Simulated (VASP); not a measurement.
Here is the system:

```
CELL_PARAMETERS angstrom
      4.22239     0.00000     0.00000
      0.00000     4.18856     0.00000
      0.00000     0.00000     4.30248
ATOMIC_POSITIONS crystal
  Cs 0.00000 0.00000 0.00000
  Br 0.51256 0.50000 0.50000
```

All values below come from PBE GGA, VASP's PBE PAW potentials (set 64) (plane waves; VASP 6.6.1). Numerical set-up: 400 eV cut-off, 6×6×6 Γ-centred mesh, Gaussian smearing of 0.050 eV, potentials Cs_sv Br.

**Question.** Which forces act on the atoms, in eV/Å?

**Answer.** 
```json
[
 {"atom": "Cs1", "Fx": "0.057", "Fy": "0.000", "Fz": "0.000"},
 {"atom": "Br2", "Fx": "-0.057", "Fy": "0.000", "Fz": "0.000"}
]
```

**Question.** Give the stress tensor in GPa (positive for a compressed cell).

**Answer.** 
```
1.82  0.00  0.00
0.00  2.02  0.00
0.00  0.00  1.39
```
The pressure is its mean diagonal, 1.74 GPa.

The compound is CsBr in the CsCl type structure. The cell was not relaxed at this level, atoms are displaced from their ideal sites.
